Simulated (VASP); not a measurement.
A convergence study with VASP on GeSe (space group no. 62 when undisturbed): a few settings are varied, all else stays as given below, so the limit is that of these other settings. One atom is moved off its site, so that forces are finite.

```xyz
8
Lattice="11.3123 0.0000 0.0000 0.0000 3.8061 0.0000 0.0000 0.0000 4.6877" Properties=species:S:1:pos:R:3 pbc="T T T"
Ge     1.4604     0.9515     0.6078
Ge     9.8519     2.8546     4.1298
Ge     4.1957     2.8546     2.9017
Ge     7.1166     0.9515     1.7860
Se     9.6073     0.9515     2.4164
Se     1.7050     2.8546     2.2713
Se     7.3611     2.8546     0.0725
Se     3.9512     0.9515     4.6152
```

These are PBE GGA, VASP's PBE PAW potentials (set 64) (plane waves; VASP) values and carry that method's errors. The last row used: 300 eV cut-off, 6×17×14 Γ-centred mesh shifted by (0.5, 0.5, 0.5), Gaussian smearing of 0.010 eV, potentials Ge_d Se.

```csv
setting,E (eV/atom),pressure (GPa),irreducible k-points
1×2×1 mesh,-4.7971,-5.92,1
1×2×2 mesh,(withheld),(withheld),1
1×3×2 mesh,-4.2785,-0.27,2
1×3×3 mesh,-4.2745,-0.25,4
2×4×3 mesh,-4.2298,0.28,6
2×4×4 mesh,(withheld),(withheld),8
2×5×4 mesh,-4.2297,0.27,12
2×6×5 mesh,-4.2292,0.28,15
3×7×6 mesh,-4.2278,0.31,36
3×8×6 mesh,-4.2279,0.31,36
3×8×7 mesh,-4.2279,0.31,44
3×9×8 mesh,-4.2279,0.31,60
4×10×8 mesh,-4.2278,0.31,80
4×11×9 mesh,-4.2277,0.31,108
5×12×10 mesh,-4.2277,0.31,150
5×14×11 mesh,-4.2277,0.31,196
5×15×13 mesh,-4.2278,0.31,264
6×17×14 mesh,-4.2277,0.31,378
```

What belongs in the gaps?

- 2×4×4 mesh, E (eV/atom): -4.2327
- 2×4×4 mesh, pressure (GPa): 0.21
- 1×2×2 mesh, E (eV/atom): -4.3164
- 1×2×2 mesh, pressure (GPa): -0.78

Left out are rungs that failed or repeat a setting and relaxations that didn't move; long series are thinned to 24 rows.

The structure comes from a computed database's GeSe entry (space group no. 62); how it stands against other phases isn't given here. The cell was not relaxed at this level, it is distorted from the ideal structure.
